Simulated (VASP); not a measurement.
These are PW91 GGA, VASP's PBE PAW potentials (set 64) (plane waves; VASP 6.6.1) values and carry that method's errors.

VASP ran on this input.

**INCAR**
```
! general
SYSTEM =Sn
PREC   =Accurate
ENCUT  =520
LREAL  =F
LASPH  =T
ICHARG =11

! electronic loop
EDIFF  =1E-7
NELM   =100
ALGO   =Normal
LMAXMIX=4

! smearing
ISMEAR =0
SIGMA  =0.05

! functional
GGA    =91

! output
LWAVE  =F
LCHARG =F
LORBIT =11
```

File POSCAR:
```
Sn
1
    0.0000000000     3.3243260252     3.3243260252
    3.3243260252     0.0000000000     3.3243260252
    3.3243260252     3.3243260252     0.0000000000
Sn
2
Direct
  0.0000000000   0.0000000000   0.0000000000
  0.2500000000   0.2500000000   0.2500000000
```

### KPOINTS
```
k-points along high-symmetry lines
15
Line-mode
Reciprocal
  0.000000   0.000000   0.000000 ! GAMMA
  0.500000   0.000000   0.500000 ! X

  0.500000   0.000000   0.500000 ! X
  0.625000   0.250000   0.625000 ! U

  0.375000   0.375000   0.750000 ! K
  0.000000   0.000000   0.000000 ! GAMMA

  0.000000   0.000000   0.000000 ! GAMMA
  0.500000   0.500000   0.500000 ! L

  0.500000   0.500000   0.500000 ! L
  0.500000   0.250000   0.750000 ! W

  0.500000   0.250000   0.750000 ! W
  0.500000   0.000000   0.500000 ! X
```

POTCAR, in this order: Sn_d (PBE.64 set). Program: vasp_std. Read from the step before: CHGCAR.

Output

**OSZICAR**
```
       N       E                     dE             d eps       ncg     rms          rms(c)
DAV:   1     0.206174393776E+03    0.20617E+03   -0.14979E+04  3244   0.215E+03
DAV:   2     0.134402856861E+02   -0.19273E+03   -0.19077E+03  3256   0.437E+02
DAV:   3    -0.577076506924E+01   -0.19211E+02   -0.18902E+02  3634   0.145E+02
DAV:   4    -0.643865175991E+01   -0.66789E+00   -0.66011E+00  3582   0.288E+01
DAV:   5    -0.646671742289E+01   -0.28066E-01   -0.28046E-01  4304   0.556E+00
DAV:   6    -0.646757025827E+01   -0.85284E-03   -0.85281E-03  3864   0.791E-01
DAV:   7    -0.646761582246E+01   -0.45564E-04   -0.45564E-04  4570   0.157E-01
DAV:   8    -0.646761675649E+01   -0.93403E-06   -0.93364E-06  3914   0.210E-02
DAV:   9    -0.646761680136E+01   -0.44869E-07   -0.44731E-07  2434   0.371E-03
   1 F= -.64676168E+01 E0= -.64656724E+01  d E =-.388887E-02
```

**OUTCAR**
```
 val. band max:        4.8994670639   @ k =   0.3214   0.3214   0.3214

 cond. band min:       4.9158356545   @ k =   0.0357   0.0357   0.0357



 k-point     1 :       0.0000    0.0000    0.0000
  band No.  band energies     occupation
      1     -16.6911      2.00000
      2     -16.6911      2.00000
      3     -16.6911      2.00000
      4     -16.6397      2.00000
      5     -16.6397      2.00000
      6     -16.3848      2.00000
      7     -16.3847      2.00000
      8     -16.3847      2.00000
      9     -16.3820      2.00000
     10     -16.3820      2.00000
     11      -5.2836      2.00000
     12       3.7164      2.00000
     13       4.9409      0.29292
     14       4.9409      0.29292
     15       4.9409      0.29291
     16       6.9969      0.00000
     17       6.9969      0.00000
     18       6.9969      0.00000

 k-point     2 :       0.0357    0.0000    0.0357
  band No.  band energies     occupation
      1     -16.6919      2.00000
      2     -16.6917      2.00000
      3     -16.6917      2.00000
      4     -16.6389      2.00000
      5     -16.6373      2.00000
      6     -16.3946      2.00000
      7     -16.3839      2.00000
      8     -16.3839      2.00000
      9     -16.3828      2.00000
     10     -16.3741      2.00000
     11      -5.2683      2.00000
     12       3.5223      2.00000
     13       4.8668      1.70367
     14       4.8668      1.70367
     15       5.1290      0.00000
     16       6.9460      0.00000
     17       7.0905      0.00000
     18       7.0905      0.00000

 k-point     3 :       0.0714    0.0000    0.0714
  band No.  band energies     occupation
      1     -16.6938      2.00000
      2     -16.6935      2.00000
      3     -16.6935      2.00000
      4     -16.6364      2.00000
      5     -16.6305      2.00000
      6     -16.4074      2.00000
      7     -16.3851      2.00000
      8     -16.3814      2.00000
      9     -16.3814      2.00000
     10     -16.3670      2.00000
...
```

The density is held fixed in this step, so its total energy and stress have no physical meaning. The band edges that the log prints are only sampled levels on either side of the Fermi level, not a gap: 28 electrons fill 14 bands, and bands 13 to 15 meet at Γ, so the gap is zero. Unless said otherwise, spin-orbit coupling is left out, though it shifts the bands of the heavy elements here.

The compound is Sn in the diamond structure, grey tin, stable below 13 °C. It was relaxed first, which changed the volume by +8 %.
